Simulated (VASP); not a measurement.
Method: PBE GGA, VASP's PBE PAW potentials (set 64) (plane waves; VASP 6.6.1).

VASP input:

**KPOINTS**
```
Automatic mesh
0
Gamma
3 3 3
0 0 0
```

POSCAR:
```
FeSi
1
    4.4022100000     0.0000000000     0.0000000000
    0.0000000000     4.4022100000     0.0000000000
    0.0000000000     0.0000000000     4.4022100000
Fe Si
4 4
Direct
  0.8649950000   0.6361270000   0.3620990000
  0.6347510000   0.3622520000   0.8638820000
  0.3640470000   0.8597680000   0.6410820000
  0.1425650000   0.1382380000   0.1452570000
  0.1566220000   0.3468160000   0.6627670000
  0.3432020000   0.6590830000   0.1536650000
  0.6613720000   0.1571360000   0.3288220000
  0.8324460000   0.8405800000   0.8424260000
```

INCAR:
```
! general
SYSTEM  = FeSi
PREC    = Accurate
ENCUT   = 300
LREAL   = .False.
LASPH   = .True.

! electronic loop
EDIFF   = 1E-6   ! SCF stop (eV)
NELM    = 100
ALGO    = Normal   ! blocked Davidson
LMAXMIX = 4

! smearing
ISMEAR  = 0   ! Gaussian
SIGMA   = 0.1   ! width (eV)

! functional
GGA     = PE   ! PBE

! ions
ISIF    = 2   ! forces and stress, cell fixed

! output
LWAVE   = .False.
LCHARG  = .False.
```

POTCAR, in this order: Fe Si (PBE.64 set). Program: vasp_std.

Output

### OSZICAR
```
       N       E                     dE             d eps       ncg     rms          rms(c)
DAV:   1     0.271978383980E+03    0.27198E+03   -0.13745E+04   812   0.119E+03
DAV:   2    -0.367621207923E+02   -0.30874E+03   -0.29861E+03   812   0.353E+02
DAV:   3    -0.654290658704E+02   -0.28667E+02   -0.26377E+02  1182   0.111E+02
DAV:   4    -0.663572805759E+02   -0.92821E+00   -0.91153E+00  1184   0.245E+01
DAV:   5    -0.663717240859E+02   -0.14444E-01   -0.14426E-01  1158   0.285E+00    0.326E+01
DAV:   6    -0.703861249028E+02   -0.40144E+01   -0.22358E+02  1213   0.156E+02    0.292E+01
DAV:   7    -0.591585901470E+02    0.11228E+02   -0.85257E+01  1218   0.114E+02    0.117E+01
DAV:   8    -0.603423503599E+02   -0.11838E+01   -0.13570E+01  1245   0.641E+01    0.153E+01
DAV:   9    -0.587299384181E+02    0.16124E+01   -0.42468E+00  1293   0.321E+01    0.285E+00
DAV:  10    -0.587830146599E+02   -0.53076E-01   -0.78243E-01  1268   0.132E+01    0.441E+00
DAV:  11    -0.586723856791E+02    0.11063E+00   -0.38403E-01  1268   0.116E+01    0.117E+00
DAV:  12    -0.586677785558E+02    0.46071E-02   -0.31862E-02  1268   0.214E+00    0.659E-01
DAV:  13    -0.586670103582E+02    0.76820E-03   -0.16109E-02  1278   0.239E+00    0.522E-01
DAV:  14    -0.586654665404E+02    0.15438E-02   -0.42702E-03  1305   0.122E+00    0.113E-01
DAV:  15    -0.586653829522E+02    0.83588E-04   -0.49687E-04  1168   0.207E-01    0.412E-02
DAV:  16    -0.586653839594E+02   -0.10072E-05   -0.57669E-05  1027   0.965E-02    0.285E-02
DAV:  17    -0.586653822155E+02    0.17439E-05   -0.80656E-06  1017   0.425E-02    0.111E-02
DAV:  18    -0.586653816127E+02    0.60281E-06   -0.10299E-06   556   0.157E-02
   1 F= -.58665382E+02 E0= -.58660112E+02  d E =-.105394E-01
```

OUTCAR:
```
------------------------ aborting loop because EDIFF is reached ----------------------------------------
  FORCE on cell =-STRESS in cart. coord.  units (eV):
  Direction    XX          YY          ZZ          XY          YZ          ZX
  --------------------------------------------------------------------------------------
  Total        4.1950118      3.9081141      3.8583231     -0.4120036     -0.2648057      0.0877653
  in kB       78.7828153     73.3948430     72.4597633     -7.7374762     -4.9730816      1.6482430
  external PRESSURE =      74.8791405 kB  Pullay stress =       0.0000000 kB
  volume of cell :       85.31
      direct lattice vectors                 reciprocal lattice vectors
     4.402210000  0.000000000  0.000000000     0.227158632  0.000000000  0.000000000
     0.000000000  4.402210000  0.000000000     0.000000000  0.227158632  0.000000000
     0.000000000  0.000000000  4.402210000     0.000000000  0.000000000  0.227158632
 POSITION                                       TOTAL-FORCE (eV/Angst)
 -----------------------------------------------------------------------------------
      3.80789      2.80036      1.59404        -0.186616      0.188603      0.017655
      2.79431      1.59471      3.80299         0.334155     -0.126983     -0.475777
      1.60261      3.78488      2.82218        -0.276468      0.423028     -0.372822
      0.62760      0.60855      0.63945        -0.293363     -0.153186     -0.594523
      0.68948      1.52676      2.91764         0.116295     -0.442529     -0.039085
      1.51085      2.90142      0.67647        -0.185831      0.053370      0.494407
      2.91150      0.69175      1.44754        -0.256569     -0.177921      0.915935
      3.66460      3.70041      3.70854         0.748398      0.235619      0.054209
 -----------------------------------------------------------------------------------
    total drift:                                0.000065      0.000753      0.001130
  FREE ENERGIE OF THE ION-ELECTRON SYSTEM (eV)
  ---------------------------------------------------
  free  energy   TOTEN  =       -58.6653816127 eV

  energy  without entropy=      -58.6548421886  energy(sigma->0) =      -58.66011190
```
(Selected blocks of OUTCAR.)

At this cut-off the stress carries a Pulay error, which pulls relaxed volumes low.

The structure comes from a computed database's FeSi entry; how it stands against other phases isn't given here. The cell was not relaxed at this level, atoms are displaced from their ideal sites. The k-mesh is coarse (spacing up to 0.48 per Å, 2π included), so the numbers may not be converged in it. The run is not spin-polarised, so no magnetic state was tried.
